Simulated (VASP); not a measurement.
# Gap, carriers and strain in TiGe, part 2 of 3

Wanted: where the band edges of TiGe lie, how heavy the carriers are and how strain moves the gap. The cell is generated by rule, not measured, and may not be a known phase.

VASP 6.6.1, plane waves and PAW; the level of theory is named at each step.

So far. Step 3 (Bands on a dense mesh): At -14.2 GPa the cell is away from the equilibrium volume of this level: left free, it would shrink.

The structure was built from a prototype and need not be the compound's stable phase.

## Step 4: Bands with spin-orbit coupling

This step: PBEsol, spin-orbit coupling; plane waves and PAW (Ti_sv, Ge_d); invented cell (VASP 6.6.1).

Spin-orbit coupling can split and shift the band edges, more so for heavy elements, so the bands are solved again with spinors.

INCAR

```
SYSTEM = TiGe
PREC = Accurate
ENCUT = 410
EDIFF = 1E-06
NELM = 100
ISMEAR = 0
SIGMA = 0.02
LREAL = .FALSE.
ALGO = Normal
GGA = PS
LNONCOLLINEAR = .TRUE.
MAGMOM = 0 0 0 0 0 0
NBANDS = 38
GGA_COMPAT = .FALSE.
LASPH = .TRUE.
LSORBIT = .TRUE.
LMAXMIX = 4
LORBIT = 11
LWAVE = .FALSE.
LCHARG = .FALSE.
KPAR = 4
ISIF = 2
```

POSCAR

```
TiGe
1.0
    0.0000000000      2.7050000000      2.7050000000
    2.7050000000      0.0000000000      2.7050000000
    2.7050000000      2.7050000000      0.0000000000
Ti Ge
1 1
Direct
    0.0000000000      0.0000000000      0.0000000000
    0.5000000000      0.5000000000      0.5000000000
```

KPOINTS

```
Automatic mesh
0
Gamma
10 10 10
0 0 0
```

KPOINTS_OPT

```
Line mode
16
Line-mode
Reciprocal
  0.00000000   0.00000000   0.00000000 GAMMA
  0.50000000   0.00000000   0.50000000 X

  0.50000000   0.00000000   0.50000000 X
  0.50000000   0.25000000   0.75000000 W

  0.50000000   0.25000000   0.75000000 W
  0.37500000   0.37500000   0.75000000 K

  0.37500000   0.37500000   0.75000000 K
  0.00000000   0.00000000   0.00000000 GAMMA

  0.00000000   0.00000000   0.00000000 GAMMA
  0.50000000   0.50000000   0.50000000 L

  0.50000000   0.50000000   0.50000000 L
  0.62500000   0.25000000   0.62500000 U

  0.62500000   0.25000000   0.62500000 U
  0.50000000   0.25000000   0.75000000 W

  0.50000000   0.25000000   0.75000000 W
  0.50000000   0.50000000   0.50000000 L

  0.50000000   0.50000000   0.50000000 L
  0.37500000   0.37500000   0.75000000 K

  0.62500000   0.25000000   0.62500000 U
  0.50000000   0.00000000   0.50000000 X
```

Potentials, in the order of the species: Ti_sv and Ge_d (PBE family, release 64).

The run is started by

```
$ mpirun -np 4 vasp_ncl
```

Log:

```text
[... set-up lines as in an earlier step ...]
 entering main loop
       N       E                     dE             d eps       ncg     rms          rms(c)
DAV:   1     0.261350754299E+03    0.26135E+03   -0.10982E+04  4446   0.273E+03
DAV:   2     0.276603890742E+02   -0.23369E+03   -0.22499E+03  3572   0.679E+02
DAV:   3    -0.135477648723E+02   -0.41208E+02   -0.40493E+02  4604   0.184E+02
DAV:   4    -0.168594241320E+02   -0.33117E+01   -0.32702E+01  5162   0.520E+01
DAV:   5    -0.169984306340E+02   -0.13901E+00   -0.13895E+00  4652   0.903E+00    0.110E+01
DAV:   6    -0.145135647512E+02    0.24849E+01   -0.12801E+01  4232   0.350E+01    0.552E+00
DAV:   7    -0.141098839558E+02    0.40368E+00   -0.30889E+00  3930   0.201E+01    0.241E+00
DAV:   8    -0.140698544908E+02    0.40029E-01   -0.31036E-01  3982   0.658E+00    0.997E-01
DAV:   9    -0.140593282718E+02    0.10526E-01   -0.43914E-02  4458   0.250E+00    0.243E-01
DAV:  10    -0.140599438219E+02   -0.61555E-03   -0.43261E-03  4754   0.855E-01    0.109E-01
DAV:  11    -0.140598987341E+02    0.45088E-04   -0.17422E-04  4480   0.117E-01    0.524E-02
DAV:  12    -0.140598859720E+02    0.12762E-04   -0.23188E-05  4700   0.475E-02    0.182E-02
DAV:  13    -0.140598864396E+02   -0.46762E-06   -0.44492E-06  4120   0.229E-02
   1 F= -.14059886E+02 E0= -.14059774E+02  d E =-.225058E-03  mag=     0.0000    -0.0000     0.0000
 Start KPOINTS_OPT (optional k-point list driver)
k-point batch [1-47\160]
       N       E                     dE             ncg
DAV:   1    -0.669793251151E+04   -0.39153E+05     4412
DAV:   2    -0.175666859578E+05   -0.10869E+05     3596
DAV:   3    -0.194354371613E+05   -0.18688E+04     4552
DAV:   4    -0.195757955626E+05   -0.14036E+03     4882
DAV:   5    -0.195832459643E+05   -0.74504E+01     4430
DAV:   6    -0.195833839964E+05   -0.13803E+00     4348
DAV:   7    -0.195833895480E+05   -0.55516E-02     4798
DAV:   8    -0.195833896653E+05   -0.11730E-03     4236
DAV:   9    -0.195833896707E+05   -0.53364E-05     3246
DAV:  10    -0.195833896709E+05   -0.27076E-06     2570
[...]
k-point batch [142-160\160]
       N       E                     dE             ncg
DAV:   1     0.183902717802E+05   -0.19057E+05     1782
DAV:   2     0.140674239425E+05   -0.43228E+04     1456
DAV:   3     0.133279759703E+05   -0.73945E+03     1838
DAV:   4     0.132784260218E+05   -0.49550E+02     2056
DAV:   5     0.132756499249E+05   -0.27761E+01     1680
DAV:   6     0.132756034658E+05   -0.46459E-01     1700
DAV:   7     0.132756014221E+05   -0.20436E-02     1842
DAV:   8     0.132756013808E+05   -0.41292E-04     1712
DAV:   9     0.132756013790E+05   -0.18166E-05     1256
DAV:  10     0.132756013789E+05   -0.10009E-06     1028
```

It took 1.8 min on 4 MPI ranks of AMD EPYC 7R43, shared host; peak memory 1.2 GiB.

Parts of OUTCAR (step 4):

```text
The static configuration has the point symmetry O_h .

 Found     47 irreducible k-points:

   k-points           NKPTS =     47   k-points in BZ     NKDIM =     47   number of bands    NBANDS=     38

   NELECT =      26.0000    total number of electrons

 E-fermi :   6.2523

 k-point     1 :       0.0000    0.0000    0.0000
  band No.  band energies     occupation
    ...
     16     -17.2736      1.00000
     17     -17.2561      1.00000
     18     -17.2561      1.00000
     19      -3.9066      1.00000
     20      -3.9066      1.00000
     21       6.3486      0.00000
     22       6.3486      0.00000
     23       6.3486      0.00000
     24       6.3486      0.00000
     25       6.3748      0.00000
    ...

 k-point     2 :       0.1000    0.0000    0.0000
  band No.  band energies     occupation
    ...
     22       6.0409      1.00000
     23       6.2400      0.80734
     24       6.2400      0.80733
     25       6.2478      0.62408
     26       6.2478      0.62408
     27       6.5403      0.00000
     28       6.5403      0.00000
     29       6.5585      0.00000
     30       6.5585      0.00000
     31       8.5150      0.00000
    ...

  Total       -3.5359586     -3.5359586     -3.5359586     -0.0000000      0.0000000      0.0000000
  in kB     -143.1152632   -143.1152632   -143.1152632     -0.0000000      0.0000000      0.0000000
  external PRESSURE =    -143.1152632 kB  Pullay stress =       0.0000000 kB

 POSITION                                       TOTAL-FORCE (eV/Angst)
 -----------------------------------------------------------------------------------
      0.00000      0.00000      0.00000         0.000000      0.000000      0.000000
      2.70500      2.70500      2.70500        -0.000000      0.000000     -0.000000
 -----------------------------------------------------------------------------------
    total drift:                                0.000000      0.000000      0.000000

  FREE ENERGIE OF THE ION-ELECTRON SYSTEM (eV)
  ---------------------------------------------------
  free  energy   TOTEN  =       -14.0598864396 eV

  energy  without entropy=      -14.0596613818  energy(sigma->0) =      -14.05977391

 Spin-Orbit-Coupling matrix elements
 Ion:    1  E_soc:     -0.0124473
 Ion:    2  E_soc:     -0.0207855

 total charge
# of ion       s       p       d       tot
------------------------------------------
    1        2.147   6.079   1.878  10.103
    2        1.151   1.264   9.992  12.406
--------------------------------------------------
tot          3.297   7.342  11.869  22.509

 magnetization (x)
# of ion       s       p       d       tot
------------------------------------------
    1        0.000   0.000  -0.000  -0.000
    2        0.000   0.000   0.000   0.000
--------------------------------------------------
tot          0.000   0.000  -0.000   0.000

 magnetization (y)
# of ion       s       p       d       tot
------------------------------------------
    1        0.000   0.000   0.000   0.000
    2       -0.000   0.000   0.000  -0.000
--------------------------------------------------
tot         -0.000   0.000   0.000   0.000

 magnetization (z)
# of ion       s       p       d       tot
------------------------------------------
    1        0.000   0.000   0.000   0.000
    2        0.000  -0.000   0.000   0.000
--------------------------------------------------
tot          0.000   0.000   0.000   0.000

[... 7 parts as in an earlier step ...]

[... 5 further parts left out ...]
```

This step gave:

```yaml
scf_cycles: 13
bands: 38
irreducible_k_points: 47
free_energy_toten: -14.06 eV
energy_at_zero_smearing: -14.06 eV
fermi_energy: 6.252 eV
pressure: -14.31 GPa
```

The spin moment in the PAW sphere vanishes on all atoms.

On-site spin-orbit energy by atom:

| atom | on-site spin-orbit energy (eV) |
| --- | --- |
| Ti1 | -0.0124 |
| Ge2 | -0.0208 |

Electronic bands along the path, in eV, zero at the Fermi level; # counts the bands kept:

| point | #3 | #4 | #5 | #6 | #7 | #8 | #9 | #10 |
| --- | --- | --- | --- | --- | --- | --- | --- | --- |
| Γ | 0.10 | 0.10 | 0.10 | 0.10 | 0.12 | 0.12 | 0.44 | 0.44 |
| 0.47 of the way | -2.02 | -2.02 | -0.47 | -0.47 | -0.21 | -0.21 | -0.14 | -0.14 |
| X | -3.26 | -3.26 | -1.07 | -1.07 | 0.07 | 0.07 | 0.22 | 0.22 |
| 0.47 of the way | -3.12 | -3.12 | -1.71 | -1.71 | -1.07 | -1.07 | 0.77 | 0.77 |
| W | -2.62 | -2.62 | -2.57 | -2.57 | -1.91 | -1.91 | 1.38 | 1.38 |
| 0.47 of the way | -2.84 | -2.84 | -2.61 | -2.61 | -1.47 | -1.47 | 0.97 | 0.97 |
| K | -2.94 | -2.94 | -2.72 | -2.72 | -0.99 | -0.99 | 0.57 | 0.57 |
| 0.47 of the way | -2.52 | -2.52 | -1.51 | -1.51 | -1.20 | -1.20 | 0.60 | 0.60 |
| Γ | 0.10 | 0.10 | 0.10 | 0.10 | 0.12 | 0.12 | 0.44 | 0.44 |
| 0.53 of the way | -2.18 | -2.18 | -0.96 | -0.96 | -0.92 | -0.92 | 0.67 | 0.67 |
| L | -4.55 | -4.55 | -1.59 | -1.59 | -1.54 | -1.54 | 1.17 | 1.17 |
| 0.53 of the way | -3.98 | -3.98 | -2.06 | -2.06 | -1.37 | -1.37 | 1.03 | 1.03 |
| U | -2.94 | -2.94 | -2.72 | -2.72 | -0.99 | -0.99 | 0.57 | 0.57 |
| 0.53 of the way | -2.84 | -2.84 | -2.61 | -2.61 | -1.47 | -1.47 | 0.97 | 0.97 |
| W | -2.62 | -2.62 | -2.57 | -2.57 | -1.91 | -1.91 | 1.38 | 1.38 |
| 0.47 of the way | -3.80 | -3.80 | -2.13 | -2.13 | -1.42 | -1.42 | 1.10 | 1.10 |
| L | -4.55 | -4.55 | -1.59 | -1.59 | -1.54 | -1.54 | 1.17 | 1.17 |
| 0.53 of the way | -3.98 | -3.98 | -2.06 | -2.06 | -1.37 | -1.37 | 1.03 | 1.03 |
| K | -2.94 | -2.94 | -2.72 | -2.72 | -0.99 | -0.99 | 0.57 | 0.57 |
| jump to U | -2.94 | -2.94 | -2.72 | -2.72 | -0.99 | -0.99 | 0.57 | 0.57 |
| 0.47 of the way | -3.17 | -3.17 | -1.70 | -1.70 | -0.45 | -0.45 | 0.22 | 0.22 |
| X | -3.26 | -3.26 | -1.07 | -1.07 | 0.07 | 0.07 | 0.22 | 0.22 |

Of the projections kept (Ti, Ge), the largest for each band there; the rest of the weight can lie on other orbitals:

| point | #3 | #4 | #5 | #6 | #7 | #8 | #9 | #10 |
| --- | --- | --- | --- | --- | --- | --- | --- | --- |
| Γ | Ti 0.97 | Ti 0.97 | Ti 0.97 | Ti 0.97 | Ti 0.97 | Ti 0.97 | Ti 0.95 | Ti 0.95 |
| X | Ge 0.75 | Ge 0.75 | Ti 0.93 | Ti 0.93 | Ge 0.82 | Ge 0.82 | Ge 0.82 | Ge 0.82 |
| W | Ge 0.57 | Ge 0.57 | Ge 0.56 | Ge 0.56 | Ti 0.54 | Ti 0.54 | Ti 0.89 | Ti 0.89 |
| K | Ge 0.65 | Ge 0.65 | Ti 0.50 | Ti 0.50 | Ti 0.62 | Ti 0.62 | Ti 0.86 | Ti 0.86 |
| Γ | Ti 0.97 | Ti 0.97 | Ti 0.97 | Ti 0.97 | Ti 0.97 | Ti 0.97 | Ti 0.95 | Ti 0.95 |
| L | Ge 0.55 | Ge 0.55 | Ti 0.69 | Ti 0.69 | Ti 0.70 | Ti 0.70 | Ti 1.00 | Ti 1.00 |

## Step 5: Orbitals for bands with HSE06

This step: PBE; plane waves and PAW (Ti_sv, Ge_d); invented cell (VASP 6.6.1).

The hybrid starts from PBE orbitals, which saves many expensive cycles.

INCAR

```
SYSTEM = TiGe
PREC = Accurate
ENCUT = 410
EDIFF = 1E-05
NELM = 100
ISMEAR = 0
SIGMA = 0.02
LREAL = .FALSE.
ALGO = Normal
GGA = PE
NBANDS = 19
LASPH = .TRUE.
LORBIT = 11
LWAVE = .TRUE.
LCHARG = .FALSE.
KPAR = 4
```

POSCAR is that of step 4.

KPOINTS

```
Automatic mesh
0
Gamma
6 6 6
0 0 0
```

The run is started by

```
$ mpirun -np 4 vasp_std
```

Log:

```text
[banner, memory and clock lines left out]
running    4 mpi-ranks, on    1 nodes
 distrk:  each k-point on    1 cores,    4 groups
 distr:  one band on    1 cores,    1 groups

 POSCAR found type information on POSCAR TiGe
 POSCAR found :  2 types and       2 ions
 LDA part: xc-table for (Slater+PW92), standard interpolation
 POSCAR, INCAR and KPOINTS ok, starting setup
 FFT: planning ... GRIDC
 FFT: planning ... GRID_SOFT
 FFT: planning ... GRID
 WAVECAR not read
 entering main loop
       N       E                     dE             d eps       ncg     rms          rms(c)
DAV:   1     0.194077764642E+03    0.19408E+03   -0.12140E+04   657   0.270E+03
DAV:   2     0.667815201628E+01   -0.18740E+03   -0.18359E+03   611   0.534E+02
DAV:   3    -0.147565650524E+02   -0.21435E+02   -0.21114E+02   672   0.135E+02
DAV:   4    -0.158466787861E+02   -0.10901E+01   -0.10852E+01   872   0.295E+01
DAV:   5    -0.158685659756E+02   -0.21887E-01   -0.21862E-01   716   0.350E+00    0.106E+01
DAV:   6    -0.136118863455E+02    0.22567E+01   -0.17921E+01   684   0.339E+01    0.564E+00
DAV:   7    -0.131619073205E+02    0.44998E+00   -0.41952E+00   688   0.189E+01    0.220E+00
DAV:   8    -0.131436421657E+02    0.18265E-01   -0.46709E-01   665   0.652E+00    0.121E+00
DAV:   9    -0.131220367919E+02    0.21605E-01   -0.90655E-02   670   0.281E+00    0.226E-01
DAV:  10    -0.131229789007E+02   -0.94211E-03   -0.48605E-03   806   0.885E-01    0.150E-01
DAV:  11    -0.131227262711E+02    0.25263E-03   -0.59613E-04   693   0.190E-01    0.367E-02
DAV:  12    -0.131227288193E+02   -0.25482E-05   -0.38764E-05   675   0.593E-02
   1 F= -.13122729E+02 E0= -.13122392E+02  d E =-.674521E-03
 writing wavefunctions
```

It took 4.4 s on 4 MPI ranks; peak memory 0.51 GiB.

OUTCAR, selected parts (step 5):

```text
   k-points           NKPTS =     16   k-points in BZ     NKDIM =     16   number of bands    NBANDS=     19

   NELECT =      26.0000    total number of electrons

 E-fermi :   6.3028

 k-point     1 :       0.0000    0.0000    0.0000
  band No.  band energies     occupation
    ...
      6     -17.4664      2.00000
      7     -17.4378      2.00000
      8     -17.4378      2.00000
      9     -17.4378      2.00000
     10      -3.7714      2.00000
     11       6.5162      0.00000
     12       6.5162      0.00000
     13       6.5162      0.00000
     14       6.8080      0.00000
     15       6.8080      0.00000
    ...

  Total       -2.6536373     -2.6536373     -2.6536373     -0.0000000     -0.0000000      0.0000000
  in kB     -107.4039697   -107.4039697   -107.4039697     -0.0000000     -0.0000000      0.0000000
  external PRESSURE =    -107.4039697 kB  Pullay stress =       0.0000000 kB

 POSITION                                       TOTAL-FORCE (eV/Angst)
 -----------------------------------------------------------------------------------
      0.00000      0.00000      0.00000         0.000000      0.000000      0.000000
      2.70500      2.70500      2.70500         0.000000     -0.000000     -0.000000
 -----------------------------------------------------------------------------------
    total drift:                                0.000000      0.000000      0.000000

  FREE ENERGIE OF THE ION-ELECTRON SYSTEM (eV)
  ---------------------------------------------------
  free  energy   TOTEN  =       -13.1227288193 eV

  energy  without entropy=      -13.1220542979  energy(sigma->0) =      -13.12239156

[... 6 parts as in an earlier step ...]

[... 10 further parts left out ...]
```

The k-mesh is coarse for a metal.

Numbers from this step:

```
SCF cycles              : 12
bands                   : 19
irreducible k-points    : 16
free energy (TOTEN)     : -13.12 eV
energy at zero smearing : -13.12 eV
Fermi energy            : 6.303 eV
pressure                : -10.74 GPa
```

The run ends at a pressure of -10.74 GPa.

(Continued in part 3 of 3.)

[Lines on the potential files, build, host, timing and source positions are cut from VASP's logs without a mark.]

[Logs are printed without paths, hosts, clocks, repeated set-up lines and the standing remarks that a program may print on its own settings, such as how far it seeks lower states.]

[Hosts, paths, dates, database ids (printed as entryN), source tags and the programs' standing remarks are cut or masked in the printed files.]

[In band tables of VASP the shares of atoms and orbitals are scaled to a sum of 1 inside the atoms' spheres.]
